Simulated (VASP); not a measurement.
Calculation: r2SCAN+rVV10, VASP's PBE PAW potentials (set 64) (plane waves; VASP 6.6.1).

A VASP calculation is set up with these files.

**KPOINTS**
```
Automatic mesh
0
Gamma
17 17 17
0 0 0
```

POSCAR:
```
TiN
1
   -0.0000000000     2.1160970209     2.1160970209
    2.1160970209     0.0000000000     2.1160970209
    2.1160970209     2.1160970209     0.0000000000
Ti N
1 1
Direct
  0.0000000000   0.0000000000   0.0000000000
  0.5000000000   0.5000000000   0.5000000000
```

KPOINTS_OPT:
```
k-points along high-symmetry lines
10
Line-mode
Reciprocal
  0.000000   0.000000   0.000000 ! GAMMA
  0.500000   0.000000   0.500000 ! X

  0.500000   0.000000   0.500000 ! X
  0.625000   0.250000   0.625000 ! U

  0.375000   0.375000   0.750000 ! K
  0.000000   0.000000   0.000000 ! GAMMA

  0.000000   0.000000   0.000000 ! GAMMA
  0.500000   0.500000   0.500000 ! L

  0.500000   0.500000   0.500000 ! L
  0.500000   0.250000   0.750000 ! W

  0.500000   0.250000   0.750000 ! W
  0.500000   0.000000   0.500000 ! X
```

INCAR:
```
SYSTEM=TiN
PREC=Accurate; ENCUT=520; LREAL=.FALSE.
LASPH=.TRUE.
EDIFF=1E-7; NELM=100; ALGO=Normal
LMAXMIX=4; LMIXTAU=.TRUE.
ISMEAR=-5
METAGGA=R2SCAN; LUSE_VDW=.TRUE.; BPARAM=11.95
CPARAM=0.0093
ISIF=2
LWAVE=.FALSE.; LCHARG=.FALSE.; LORBIT=11
NEDOS=601
```

POTCAR, in this order: Ti_sv N (PBE.64 set). Program: vasp_std.

What VASP printed:

### OUTCAR
```
 ion  position               nearest neighbor table
   1  0.000  0.000  0.000-   2 2.12   2 2.12   2 2.12   2 2.12   2 2.12   2 2.12
   2  0.500  0.500  0.500-   1 2.12   1 2.12   1 2.12   1 2.12   1 2.12   1 2.12
  LATTYP: Found a face centered cubic cell.
 ALAT       =     4.2321940418
 Subroutine PRICEL returns:
 Original cell was already a primitive cell.
 Subroutine GETGRP returns: Found 48 space group operations
The static configuration has the point symmetry O_h .
The dynamic configuration has the point symmetry O_h .
 Subroutine INISYM returns: Found 48 space group operations
 Subroutine IBZKPT returns following result:
 Found    165 irreducible k-points:

 Following reciprocal coordinates:
            Coordinates               Weight
  0.000000  0.000000  0.000000      1.000000
  0.058824  0.000000  0.000000      8.000000
  0.117647  0.000000  0.000000      8.000000
  0.176471  0.000000  0.000000      8.000000
  0.235294  0.000000  0.000000      8.000000
  0.294118  0.000000  0.000000      8.000000
  0.352941  0.000000  0.000000      8.000000
  0.411765  0.000000  0.000000      8.000000
  0.470588  0.000000  0.000000      8.000000
...
```

OSZICAR:
```
       N       E                     dE             d eps       ncg     rms          rms(c)
DAV:   1     0.137122876245E+03    0.13712E+03   -0.90145E+03  3964   0.172E+03
DAV:   2    -0.221093874947E+02   -0.15923E+03   -0.15315E+03  4164   0.435E+02
DAV:   3    -0.349079121696E+02   -0.12799E+02   -0.12505E+02  4916   0.121E+02
DAV:   4    -0.355302390722E+02   -0.62233E+00   -0.61960E+00  5508   0.251E+01
DAV:   5    -0.355503646440E+02   -0.20126E-01   -0.20119E-01  5172   0.383E+00    0.195E+01
DAV:   6    -0.250735727169E+02    0.10477E+02   -0.26682E+01  5280   0.864E+01    0.454E+00
DAV:   7    -0.257279888796E+02   -0.65442E+00   -0.23402E+00  4728   0.210E+01    0.439E+00
DAV:   8    -0.256726568046E+02    0.55332E-01   -0.24298E-01  4484   0.633E+00    0.220E+00
DAV:   9    -0.256714768242E+02    0.11800E-02   -0.11456E-01  4852   0.359E+00    0.705E-01
DAV:  10    -0.256774431747E+02   -0.59664E-02   -0.63972E-02  4000   0.288E+00    0.324E-01
DAV:  11    -0.256897242157E+02   -0.12281E-01   -0.22189E-02  4152   0.183E+00    0.156E-01
DAV:  12    -0.256911309911E+02   -0.14068E-02   -0.81790E-03  6004   0.784E-01    0.124E-01
DAV:  13    -0.256909108336E+02    0.22016E-03   -0.20496E-04  4308   0.160E-01    0.928E-02
DAV:  14    -0.256908843042E+02    0.26529E-04   -0.27309E-04  4364   0.180E-01    0.357E-02
DAV:  15    -0.256908541025E+02    0.30202E-04   -0.35269E-05  5420   0.639E-02    0.110E-02
DAV:  16    -0.256908588649E+02   -0.47625E-05   -0.75431E-06  5472   0.243E-02    0.476E-03
DAV:  17    -0.256908517626E+02    0.71023E-05   -0.12196E-06  4084   0.171E-02    0.311E-03
DAV:  18    -0.256908535022E+02   -0.17396E-05   -0.89625E-07  4344   0.116E-02    0.107E-03
DAV:  19    -0.256908514527E+02    0.20495E-05   -0.16896E-07  2032   0.472E-03    0.573E-04
DAV:  20    -0.256908515411E+02   -0.88390E-07   -0.20981E-08  2012   0.168E-03
   1 F= -.25690852E+02 E0= -.25690852E+02  d E =0.000000E+00
       N       E                     dE             ncg
```

### OUTCAR
```
------------------------ aborting loop because EDIFF is reached ----------------------------------------
  FORCE on cell =-STRESS in cart. coord.  units (eV):
  Direction    XX          YY          ZZ          XY          YZ          ZX
  --------------------------------------------------------------------------------------
  Total       -0.0008023     -0.0008023     -0.0008023      0.0000000     -0.0000000      0.0000000
  in kB       -0.0678285     -0.0678285     -0.0678285      0.0000000     -0.0000000      0.0000000
  external PRESSURE =      -0.0678285 kB  Pullay stress =       0.0000000 kB
  volume of cell :       18.95
      direct lattice vectors                 reciprocal lattice vectors
     0.000000000  2.116097021  2.116097021    -0.236284062  0.236284062  0.236284062
     2.116097021  0.000000000  2.116097021     0.236284062 -0.236284062  0.236284062
     2.116097021  2.116097021  0.000000000     0.236284062  0.236284062 -0.236284062
 POSITION                                       TOTAL-FORCE (eV/Angst)
 -----------------------------------------------------------------------------------
      0.00000      0.00000      0.00000         0.000000     -0.000000     -0.000000
      2.11610      2.11610      2.11610        -0.000000      0.000000      0.000000
 -----------------------------------------------------------------------------------
    total drift:                                0.000000     -0.000000     -0.000000
  FREE ENERGIE OF THE ION-ELECTRON SYSTEM (eV)
  ---------------------------------------------------
  free  energy   TOTEN  =       -25.6908515411 eV

  energy  without entropy=      -25.6908515411  energy(sigma->0) =      -25.69085154

 total charge

# of ion       s       p       d       tot
------------------------------------------
    1        2.181   6.234   1.940  10.355
    2        1.255   2.543   0.000   3.798
--------------------------------------------------
tot          3.437   8.777   1.940  14.154
```
(Selected blocks of OUTCAR.)

**OUTCAR**
```
 val. band max:       11.7856393219   @ k =  -0.1765   0.1176   0.0000

 cond. band min:      11.7180923763   @ k =  -0.1176   0.0588   0.0000


 Fermi energy:        11.7471541569

 k-point     1 :       0.0000    0.0000    0.0000
  band No.  band energies     occupation
      1     -48.6035      2.00000
      2     -23.5375      2.00000
      3     -23.5375      2.00000
      4     -23.5375      2.00000
      5      -6.5691      2.00000
      6       9.3453      2.00000
      7       9.3453      2.00000
      8       9.3453      2.00000
      9      11.1093      2.00000
     10      11.1093      2.00000
     11      11.1093      2.00000
     12      12.3299      0.00000

 k-point     2 :       0.0588    0.0000    0.0000
  band No.  band energies     occupation
      1     -48.6001      2.00000
      2     -23.5616      2.00000
      3     -23.5394      2.00000
      4     -23.5393      2.00000
      5      -6.5002      2.00000
      6       8.9524      2.00000
      7       9.0498      2.00000
      8       9.0498      2.00000
      9      11.2135      2.00000
     10      11.2135      2.00000
     11      11.3082      2.02632
     12      12.6404      0.00000

 k-point     3 :       0.1176    0.0000    0.0000
  band No.  band energies     occupation
      1     -48.5903      2.00000
      2     -23.6303      2.00000
      3     -23.5448      2.00000
      4     -23.5447      2.00000
      5      -6.2995      2.00000
      6       8.0910      2.00000
      7       8.4302      2.00000
      8       8.4302      2.00000
      9      11.4414      2.00001
     10      11.4414      2.37112
     11      11.6571      1.07724
     12      13.3801      0.00000

 k-point     4 :       0.1765    0.0000    0.0000
  band No.  band energies     occupation
      1     -48.5755      2.00000
      2     -23.7331      2.00000
      3     -23.5529      2.00000
      4     -23.5529      2.00000
      5      -5.9849      2.00000
      6       7.0685      2.00000
...
```

For a metal the tetrahedron method with Blöchl corrections gives inexact stress and forces.

The compound is TiN in the rock salt structure. It was relaxed first. The electron count is odd and the run is not spin-polarised, which forces a metal.
